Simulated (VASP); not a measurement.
All values below come from PBE GGA, VASP's PBE PAW potentials (set 64) (plane waves; VASP 6.6.1).

VASP input:

### POSCAR
```
ZnTe
1
    0.0000000000     3.0846430000     3.0846430000
    3.0846430000     0.0000000000     3.0846430000
    3.0846430000     3.0846430000     0.0000000000
Zn Te
1 1
Direct
  0.5000000000   0.5000000000   0.5000000000
  0.2500000000   0.2500000000   0.2500000000
```

**INCAR**
```
ALGO = Normal
EDIFF = 1E-6
ENCUT = 300
GGA = PE
ISIF = 2
ISMEAR = 0
LASPH = .True.
LCHARG = .False.
LMAXMIX = 4
LORBIT = 11
LREAL = .False.
LWAVE = .False.
NEDOS = 601
NELM = 100
PREC = Accurate
SIGMA = 0.01
SYSTEM = ZnTe
```

### KPOINTS
```
Automatic mesh
0
G
9 9 9
0 0 0
```

POTCAR, in this order: Zn Te (PBE.64 set). Program: vasp_std.

Unless said otherwise, spin-orbit coupling is left out, though it shifts the bands of the heavy elements here.

Task: Estimate the energy per atom (σ→0), band gap (on the k-mesh).

Result: 
| Property | Result |
|---|---|
| energy per atom (σ→0) | -2.594 eV/atom |
| band gap (on the k-mesh) | 1.09 eV |

File OSZICAR:
```
...
DAV:   6    -0.519807493733E+01    0.16246E+00   -0.54890E-01  1116   0.200E+01    0.357E+00
DAV:   7    -0.518765940918E+01    0.10416E-01   -0.10775E-01  1035   0.347E+00    0.142E+00
DAV:   8    -0.518767479187E+01   -0.15383E-04   -0.41178E-03  1127   0.619E-01    0.377E-01
DAV:   9    -0.518788271449E+01   -0.20792E-03   -0.98644E-04   995   0.292E-01    0.121E-01
DAV:  10    -0.518790176924E+01   -0.19055E-04   -0.69406E-05  1095   0.792E-02    0.896E-02
DAV:  11    -0.518795528292E+01   -0.53514E-04   -0.85999E-05   955   0.649E-02    0.505E-02
DAV:  12    -0.518795607514E+01   -0.79222E-06   -0.37138E-06  1115   0.305E-02
   1 F= -.51879561E+01 E0= -.51879561E+01  d E =-.502122E-22
```

The structure comes from a computed database's ZnTe entry; how it stands against other phases isn't given here. The cell was not relaxed at this level. The run is one of a series of settings (NEDOS = 601 against the base run), some of them coarse on purpose.
